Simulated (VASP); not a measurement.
# RbTe4 (P-6c2) in VASP: single point with PBE

Aim: the single point of RbTe4 with PBE.

Program: VASP 6.6.1. These are calculated values, not measurements. Logs are shortened: lines on timing, memory, paths and dates and some standing lists are left out, and cuts for length are marked.

## Step 1: The crystal as given

It takes space group P-6c2 (No. 188, hexagonal). Conventional cell: a = 5.790 Å, b = 5.790 Å, c = 8.334 Å, α = 90.00°, β = 90.00°, γ = 120.00°. Rb (site symmetry 32) is surrounded by 9 Te at 3.29 to 3.34 Å. Around Te (site symmetry m) lie 4 Te at 2.68 to 2.80 Å. Te (site symmetry 32) is surrounded by 6 Te at 2.80 Å.

The cell was built by a generator and needn't be a form met in nature.

## Step 2: Single point, PBE

File INCAR:

```
SYSTEM = RbTe4
  PREC = Accurate
  ENCUT = 520
  EDIFF = 1E-7
  ISMEAR = 0
  SIGMA = 0.1
  LREAL = .False.
  LASPH = .True.
  NELM = 100
  ALGO = Fast
  ISIF = 2
  LWAVE = .False.
  LCHARG = .False.
  GGA = PE
  NBANDS = 44
```

File KPOINTS:

```
Automatic mesh
0
Gamma
  3 3 2
  0 0 0
```

File POSCAR:

```
RbTe4
1.0
    5.7903107700      0.0000000000      0.0000000000
   -2.8951553900      5.0145562300      0.0000000000
    0.0000000000      0.0000000000      8.3342086000
Rb Te
2 8
Direct
    0.6666666700      0.3333333300      0.0000000000
    0.6666666700      0.3333333300      0.5000000000
    0.0891183300      0.7887326400      0.7500000000
    0.2112673600      0.3003856900      0.7500000000
    0.6996143100      0.9108816700      0.7500000000
    0.6996143100      0.7887326400      0.2500000000
    0.2112673600      0.9108816700      0.2500000000
    0.0891183300      0.3003856900      0.2500000000
    0.3333333300      0.6666666700      0.5000000000
    0.3333333300      0.6666666700      0.0000000000
```

Potentials or basis: VASP PAW PBE potentials, release 64 (Rb_sv, Te).

Command:

```
$ cat potpaw_PBE.64/Rb_sv/POTCAR potpaw_PBE.64/Te/POTCAR > POTCAR
$ mpirun -np 1 vasp_std > vasp.out
```

OUTCAR:

```text
SYSTEM = RbTe4
   PREC = Accurate
   ENCUT = 520
   EDIFF = 1E-7
   ISMEAR = 0
   LREAL = .False.
   LASPH = .True.
   NELM = 100
   ISIF = 2
   GGA = PE

 ion  position               nearest neighbor table
   1  0.667  0.333  0.000-   8 3.29   5 3.29   7 3.29   3 3.29   4 3.29   6 3.29  10 3.34  10 3.34
                            10 3.34   4 3.86   6 3.86   3 3.86   7 3.86   8 3.86   5 3.86   2 4.17
   2  0.667  0.333  0.500-   8 3.29   5 3.29   7 3.29   3 3.29   4 3.29   6 3.29   9 3.34   9 3.34
                             9 3.34   4 3.86   6 3.86   3 3.86   7 3.86   8 3.86   5 3.86   1 4.17
   3  0.089  0.789  0.750-   5 2.68   4 2.68   9 2.80  10 2.80   5 3.24   4 3.24   1 3.29   2 3.29
                             1 3.86   2 3.86
   4  0.211  0.300  0.750-   5 2.68   3 2.68   9 2.80  10 2.80   5 3.24   3 3.24   2 3.29   1 3.29
                             2 3.86   1 3.86
   5  0.700  0.911  0.750-   4 2.68   3 2.68   9 2.80  10 2.80   3 3.24   4 3.24   2 3.29   1 3.29
                             1 3.86   2 3.86
   6  0.700  0.789  0.250-   7 2.68   8 2.68   9 2.80  10 2.80   7 3.24   8 3.24   1 3.29   2 3.29
                             2 3.86   1 3.86
   7  0.211  0.911  0.250-   6 2.68   8 2.68  10 2.80   9 2.80   6 3.24   8 3.24   1 3.29   2 3.29
                             1 3.86   2 3.86
   8  0.089  0.300  0.250-   6 2.68   7 2.68  10 2.80   9 2.80   6 3.24   7 3.24   1 3.29   2 3.29
                             1 3.86   2 3.86
   9  0.333  0.667  0.500-   3 2.80   7 2.80   5 2.80   8 2.80   6 2.80   4 2.80   2 3.34   2 3.34
                             2 3.34
  10  0.333  0.667  0.000-   3 2.80   7 2.80   5 2.80   8 2.80   6 2.80   4 2.80   1 3.34   1 3.34
                             1 3.34

  LATTYP: Found a hexagonal cell.
 ALAT       =     5.7903107700
 C/A-ratio  =     1.4393370116

  Lattice vectors:

 A1 = (   5.7903107700,   0.0000000000,   0.0000000000)
 A2 = (  -2.8951553900,   5.0145562300,   0.0000000000)
 A3 = (   0.0000000000,   0.0000000000,   8.3342086000)

Analysis of symmetry for initial positions (statically):
=====================================================================
 Subroutine PRICEL returns:
 Original cell was already a primitive cell.

 Routine SETGRP: Setting up the symmetry group for a
 hexagonal supercell.

 Subroutine GETGRP returns: Found 12 space group operations
 (whereof  6 operations were pure point group operations)
 out of a pool of 24 trial point group operations.

The static configuration has the point symmetry D_3 .
 The point group associated with its full space group is D_3h.

Analysis of symmetry for dynamics (positions and initial velocities):
=====================================================================
 Subroutine PRICEL returns:
 Original cell was already a primitive cell.

 Routine SETGRP: Setting up the symmetry group for a
 hexagonal supercell.

 Subroutine GETGRP returns: Found 12 space group operations
 (whereof  6 operations were pure point group operations)
 out of a pool of 24 trial point group operations.

The dynamic configuration has the point symmetry D_3 .
 The point group associated with its full space group is D_3h.

 Subroutine INISYM returns: Found 12 space group operations
 (whereof  6 operations are pure point group operations),
 and found     1 'primitive' translations

----------------------------------------------------------------------------------------

                                     Primitive cell

  volume of cell :     241.9907

  direct lattice vectors                    reciprocal lattice vectors
     5.790310770  0.000000000  0.000000000     0.172702302  0.099709721  0.000000000
    -2.895155390  5.014556230  0.000000000     0.000000000  0.199419441  0.000000000
     0.000000000  0.000000000  8.334208600     0.000000000  0.000000000  0.119987397

  length of vectors
     5.790310770  5.790310779  8.334208600     0.199419441  0.199419441  0.119987397

  position of ions in fractional coordinates (direct lattice)
     0.666666670  0.333333330  0.000000000
     0.666666670  0.333333330  0.500000000
     0.089118330  0.788732640  0.750000000
     0.211267360  0.300385690  0.750000000
     0.699614310  0.910881670  0.750000000
     0.699614310  0.788732640  0.250000000
     0.211267360  0.910881670  0.250000000
     0.089118330  0.300385690  0.250000000
     0.333333330  0.666666670  0.500000000
     0.333333330  0.666666670  0.000000000

  ion indices of the primitive-cell ions
   primitive index   ion index
                 1           1
                 2           2
                 3           3
                 4           4
                 5           5
                 6           6
                 7           7
                 8           8
                 9           9
                10          10

----------------------------------------------------------------------------------------

 KPOINTS: Automatic mesh

Automatic generation of k-mesh.
 Grid dimensions read from file:
 generate k-points for:    3    3    2

 Generating k-lattice:

  Cartesian coordinates                     Fractional coordinates (reciprocal lattice)
     0.057567434  0.033236574  0.000000000     0.333333333 -0.000000000  0.000000000
     0.000000000  0.066473147  0.000000000     0.000000000  0.333333333  0.000000000
     0.000000000  0.000000000  0.059993699     0.000000000  0.000000000  0.500000000

  Length of vectors
     0.066473147  0.066473147  0.059993699

  Shift w.r.t. Gamma in fractional coordinates (k-lattice)
     0.000000000  0.000000000  0.000000000

 Subroutine IBZKPT returns following result:
 ===========================================

 Found      6 irreducible k-points:

 Following reciprocal coordinates:
            Coordinates               Weight
  0.000000  0.000000  0.000000      1.000000
  0.333333  0.000000  0.000000      6.000000
  0.333333  0.333333  0.000000      2.000000
  0.000000  0.000000  0.500000      1.000000
  0.333333  0.000000  0.500000      6.000000
  0.333333  0.333333  0.500000      2.000000
   k-points           NKPTS =      6   k-points in BZ     NKDIM =      6   number of bands    NBANDS=     44
   number of dos      NEDOS =    301   number of ions     NIONS =     10
   total plane-waves  NPLWV = 147456
   dimension x,y,z NGX =    48 NGY =   48 NGZ =   64
   dimension x,y,z NGXF=    96 NGYF=   96 NGZF=  128
   ions per type =               2   8
   NGX,Y,Z   is equivalent  to a cutoff of  13.78, 13.78, 12.77 a.u.
   NGXF,Y,Z  is equivalent  to a cutoff of  27.56, 27.56, 25.53 a.u.
 SYSTEM =  RbTe4
   PREC   = accura    normal or accurate (medium, high low for compatibility)
   ISTART =      0    job   : 0-new  1-cont  2-samecut
   ICHARG =      2    charge: 1-file 2-atom 10-const
   ISPIN  =      1    spin polarized calculation?
   LNONCOLLINEAR =      F non collinear calculations
   LSORBIT =      F    spin-orbit coupling
   LASPH  =      T    aspherical Exc in radial PAW
   ENCUT  =  520.0 eV  38.22 Ry    6.18 a.u.  10.77 10.77 15.50*2*pi/ulx,y,z
   NELM   =    100;   NELMIN=  2; NELMDL= -5     # of ELM steps
   EDIFF  = 0.1E-06   stopping-criterion for ELM
   LREAL  =      F    real-space projection
   EDIFFG = 0.1E-05   stopping-criterion for IOM
   NSW    =      0    number of steps for IOM
   IBRION =     -1    ionic relax: 0-MD 1-quasi-New 2-CG
   NFREE  =      0    steps in history (QN), initial steepest desc. (CG)
   ISIF   =      2    stress and relaxation
   ISYM   =      2    0-nonsym 1-usesym 2-fastsym
   POTIM  = 0.5000    time-step for ionic-motion
   TEBEG  =    0.0;   TEEND  =   0.0 temperature during run
   PSTRESS=    0.0 pullay stress
   NELECT =      66.0000    total number of electrons
   NUPDOWN=      -1.0000    fix difference up-down
   EMIN   =  10.00;   EMAX   =-10.00  energy-range for DOS
   EFERMI =   0.00;   METHOD = LEGACY
   ISMEAR =     0;   SIGMA  =   0.10  broadening in eV -4-tet -1-fermi 0-gaus
   EFERMI_NEDOS =   21; number of points for ismear=-14 and -15
   IALGO  =     68    algorithm
   IMIX   =      4    mixing-type and parameters
     AMIX     =   0.40;   BMIX     =  1.00
     AMIX_MAG =   1.60;   BMIX_MAG =  1.00
  volume/ion in A,a.u.               =      24.20       163.30
  Fermi-wavevector in a.u.,A,eV,Ry     =   1.061671  2.006267 15.335739  1.127145
  Thomas-Fermi vector in A             =   2.197095
   LORBIT       =      0    0 simple, 1 ext, 2 COOP (PROOUT), +10 PAW based schemes
   GGA     = PE    functional components
   LHFCALC =     F    Hartree Fock is set to
   AEXX    =    0.0000 exact exchange contribution
   IVDW    =     0    specifies the selected vdW correction
   LEPSILON=     F    determine dielectric tensor
   LRPA    =     F    only Hartree local field effects (RPA)
 non-spin polarized calculation
 RMM-DIIS sequential band-by-band and
 Gauss-broadening in eV      SIGMA  =   0.10
  energy-cutoff  :      520.00
  volume of cell :      241.99
 maximum number of plane-waves:      6535
 NGX is ok and might be reduce to    48
   NGX = 21   NGY = 21   NGZ = 31

 number of electron      65.9999995 magnetization

 Free energy of the ion-electron system (eV)
  ---------------------------------------------------
  ext. energy  EPLUGINS =         0.00000000
  ---------------------------------------------------
  free energy    TOTEN  =       -16.62469124 eV

  energy without entropy =      -16.59250108  energy(sigma->0) =      -16.60859616

 E-fermi :   9.7766     XC(G=0): -10.3953

 val. band max:        9.7720515151   @ k =   0.3333   0.3333   0.5000
 cond. band min:       9.8336233476   @ k =   0.3333   0.0000   0.0000
 fundamental gap:      0.0615718326
 Fermi energy:         9.7765837489

 k-point     1 :       0.0000    0.0000    0.0000
  band No.  band energies     occupation
      1     -18.1484      2.00000
      2     -18.1232      2.00000
      3      -6.9366      2.00000
      4      -6.0187      2.00000
      5      -3.8947      2.00000
      6      -2.8315      2.00000
[... 271 lines left out ...]
     43      13.5176      0.00000
     44      13.5216      0.00000

------------------------ aborting loop because EDIFF is reached ----------------------------------------

  FORCE on cell =-STRESS in cart. coord.  units (eV):
  Direction    XX          YY          ZZ          XY          YZ          ZX
  --------------------------------------------------------------------------------------
  -------------------------------------------------------------------------------------
  Total       64.2420976     64.2420978     49.9076036     -0.0000001      0.0000000     -0.0000000
  in kB      425.3354198    425.3354210    330.4293029     -0.0000004      0.0000000     -0.0000000
  external PRESSURE =     393.7000479 kB  Pullay stress =       0.0000000 kB

 VOLUME and BASIS-vectors are now :
 -----------------------------------------------------------------------------
  energy-cutoff  :      520.00
  volume of cell :      241.99
      direct lattice vectors                 reciprocal lattice vectors
     5.790310770  0.000000000  0.000000000     0.172702302  0.099709721  0.000000000
    -2.895155390  5.014556230  0.000000000     0.000000000  0.199419441  0.000000000
     0.000000000  0.000000000  8.334208600     0.000000000  0.000000000  0.119987397

 POSITION                                       TOTAL-FORCE (eV/Angst)
 -----------------------------------------------------------------------------------
      2.89516      1.67152      0.00000         0.000000     -0.000000      0.000000
      2.89516      1.67152      4.16710         0.000000     -0.000000     -0.000000
     -1.76748      3.95514      6.25066         0.539991     -1.442113     -0.000000
      0.35364      1.50630      6.25066         0.978911      1.188702      0.000000
      1.41384      4.56767      6.25066        -1.518902      0.253411     -0.000000
      1.76748      3.95514      2.08355        -0.539991     -1.442113      0.000000
     -1.41384      4.56767      2.08355         1.518902      0.253411     -0.000000
     -0.35364      1.50630      2.08355        -0.978911      1.188702      0.000000
     -0.00000      3.34304      4.16710         0.000000     -0.000000     -0.000000
     -0.00000      3.34304      0.00000         0.000000     -0.000000     -0.000000
 -----------------------------------------------------------------------------------
    total drift:                                0.000017     -0.000017      0.000000

  FREE ENERGIE OF THE ION-ELECTRON SYSTEM (eV)
  ---------------------------------------------------
  free  energy   TOTEN  =       -16.6246912374 eV

  energy  without entropy=      -16.5925010812  energy(sigma->0) =      -16.60859616
```

Run time: 4.2 min. Hardware: 1 thread of Intel Xeon Platinum 8375C at 2.90GHz (Ice Lake), shared host; peak memory 0.39 GiB.

What came out:

- Free energy: -16.6247 eV
- Pressure: 39.4 GPa
- Largest force: 1.540 eV/Å
- Band gap on the k mesh: none (metal or under the smearing width)

Forces in eV/Å, atoms in the order of the input:
```
Rb   0.000  0.000  0.000
Rb   0.000  0.000  0.000
Te   0.540 -1.442  0.000
Te   0.979  1.189  0.000
Te  -1.519  0.253  0.000
Te  -0.540 -1.442  0.000
Te   1.519  0.253  0.000
Te  -0.979  1.189  0.000
Te   0.000  0.000  0.000
Te   0.000  0.000  0.000
```

Stress tensor (GPa, compression positive):
```
42.53  0.00  0.00
 0.00 42.53  0.00
 0.00  0.00 33.04
```

Levels at points of the mesh, in eV from the Fermi level:
```csv
k point,band 29,band 30,band 31,band 32,band 33,band 34,band 35,band 36,band 37,band 38
"(0.00, 0.00, 0.00)",-1.39,-1.17,-1.17,-0.86,-0.52,0.71,0.71,1.86,2.47,2.47
"(0.00, 0.00, 0.50)",-1.46,-1.46,0.32,0.32,0.33,0.33,0.33,0.33,2.73,2.73
```

Caveat: the k mesh is coarse (spacing up to 0.42 Å⁻¹), so the values aren't converged; the pressure on the cell as given is tens of GPa; forces of over 1 eV/Å show positions far from the minimum, so gaps and moduli don't describe the material at rest.
